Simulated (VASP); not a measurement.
Given:

```
NaSi64
1.0
   10.93707     0.00000     0.00000
    0.00000    10.93707     0.00000
    0.00000     0.00000    10.93707
Si Na
64 1
Direct
  0.50000   0.00000   0.00000
  0.62500   0.12500   0.12500
  0.75000   0.25000   0.00000
  0.87500   0.37500   0.12500
  0.75000   0.00000   0.25000
  0.87500   0.12500   0.37500
  0.00000   0.00000   0.00000
  0.12500   0.12500   0.12500
  0.25000   0.25000   0.00000
  0.37397   0.37349   0.12512
  0.50000   0.50000   0.00000
  0.62500   0.62500   0.12500
  0.75000   0.75000   0.00000
  0.87500   0.87500   0.12500
  0.25000   0.00000   0.25000
  0.37110   0.12069   0.37180
  0.49776   0.24604   0.25393
  0.62543   0.37930   0.37866
  0.75000   0.50000   0.25000
  0.87500   0.62500   0.37500
  0.50000   0.00000   0.50000
  0.62500   0.12500   0.62500
  0.75000   0.25000   0.50000
  0.87500   0.37500   0.62500
  0.75000   0.00000   0.75000
  0.87500   0.12500   0.87500
  0.00000   0.50000   0.00000
  0.12500   0.62500   0.12500
  0.25000   0.75000   0.00000
  0.37500   0.87500   0.12500
  0.00000   0.25000   0.25000
  0.12608   0.37284   0.37661
  0.24714   0.50206   0.25108
  0.37597   0.62676   0.37537
  0.50000   0.75000   0.25000
  0.62500   0.87500   0.37500
  0.00000   0.00000   0.50000
  0.12500   0.12500   0.62500
  0.25366   0.24926   0.50048
  0.37612   0.37931   0.62652
  0.49951   0.49746   0.50355
  0.62500   0.62500   0.62500
  0.75000   0.75000   0.50000
  0.87500   0.87500   0.62500
  0.25000   0.00000   0.75000
  0.37500   0.12500   0.87500
  0.50000   0.25000   0.75000
  0.62500   0.37500   0.87500
  0.75000   0.50000   0.75000
  0.87500   0.62500   0.87500
  0.00000   0.75000   0.25000
  0.12500   0.87500   0.37500
  0.00000   0.50000   0.50000
  0.12500   0.62500   0.62500
  0.25000   0.75000   0.50000
  0.37500   0.87500   0.62500
  0.00000   0.25000   0.75000
  0.12500   0.37500   0.87500
  0.25000   0.50000   0.75000
  0.37500   0.62500   0.87500
  0.50000   0.75000   0.75000
  0.62500   0.87500   0.87500
  0.00000   0.75000   0.75000
  0.12500   0.87500   0.87500
  0.37613   0.37755   0.37540
```
Cell charge +2.

Method: PBE GGA, VASP's PBE PAW potentials (set 64) (plane waves; VASP). Numerical set-up: PREC = Normal, LREAL = Auto, ISYM = 0, NELECT = 261.0, EDIFF = 1E-5, 400 eV cut-off, 1×1×1 Γ-centred mesh, Gaussian smearing of 0.050 eV, potentials Si Na_pv. Starting moments (MAGMOM): 65*0.0154. The cell's moment is fixed (NUPDOWN = 1).

The cell is charged, with a uniform compensating background. The supercell is sampled at Γ alone, which is coarse: total energies, pressure and levels can be off, energies of defects by several tenths of an eV.

### Question
The ions are relaxed. What does this cell relax into?

### Answer

```
NaSi64
1.0
   10.93707     0.00000     0.00000
    0.00000    10.93707     0.00000
    0.00000     0.00000    10.93707
Si Na
64 1
Direct
  0.49937   0.99873   0.99901
  0.63008   0.12012   0.12004
  0.75140   0.25048   0.99906
  0.87496   0.37512   0.12507
  0.75120   0.99866   0.25071
  0.87498   0.12493   0.37498
  0.99965   0.99964   0.99981
  0.12451   0.12495   0.12455
  0.24909   0.24893   0.99905
  0.37470   0.37493   0.12096
  0.50065   0.50040   0.99937
  0.62511   0.62519   0.12484
  0.74998   0.74984   0.00002
  0.87484   0.87509   0.12480
  0.24854   0.99845   0.24883
  0.37465   0.11991   0.37493
  0.50716   0.24225   0.24341
  0.62962   0.37536   0.37576
  0.75085   0.50060   0.24935
  0.87496   0.62508   0.37500
  0.50078   0.99845   0.50089
  0.62503   0.12496   0.62506
  0.75124   0.24891   0.50114
  0.87502   0.37510   0.62549
  0.74989   0.99986   0.75000
  0.87480   0.12490   0.87492
  0.99859   0.49920   0.99904
  0.11969   0.63035   0.11984
  0.25064   0.75101   0.99879
  0.37495   0.87509   0.12474
  0.99895   0.24895   0.24932
  0.12050   0.37478   0.37540
  0.24228   0.50733   0.24310
  0.37504   0.63015   0.37526
  0.50097   0.75103   0.24910
  0.62539   0.87504   0.37500
  0.99874   0.99876   0.49946
  0.11986   0.11994   0.63032
  0.24324   0.24230   0.50790
  0.37531   0.37553   0.63044
  0.50760   0.50783   0.50823
  0.63067   0.63089   0.63073
  0.75164   0.75124   0.49945
  0.87511   0.87539   0.62527
  0.25061   0.99860   0.75151
  0.37500   0.12490   0.87511
  0.50108   0.24893   0.75150
  0.62534   0.37511   0.87541
  0.75133   0.49922   0.75164
  0.87510   0.62541   0.87509
  0.99845   0.75095   0.25070
  0.12438   0.87504   0.37496
  0.99892   0.50053   0.50105
  0.12471   0.62542   0.62519
  0.24894   0.75122   0.50109
  0.37497   0.87508   0.62552
  0.99875   0.25044   0.75151
  0.12466   0.37512   0.87524
  0.24880   0.50092   0.75148
  0.37502   0.62518   0.87521
  0.49940   0.75124   0.75180
  0.62528   0.87537   0.87521
  0.99990   0.74998   0.75009
  0.12478   0.87504   0.87500
  0.37524   0.37541   0.37581
```
Cell charge +2. The cell ends with 1.00 μB, on the first 30 sites 0.01 0.01 0.01 0.01 0.01 0.01 0.01 0.01 0.01 0.01 0.01 0.01 0.01 0.01 0.01 0.01 0.01 0.01 0.01 0.01 0.01 0.01 0.01 0.01 0.01 0.01 0.01 0.01 0.01 0.01 μB.

### Question
How much energy does the relaxation gain?

### Answer
The energy (σ→0) changes by -12.1 meV/atom, in 10 ionic steps.

The cell is a supercell with a defect, built from Si (diamond): Na_i, charge +2.
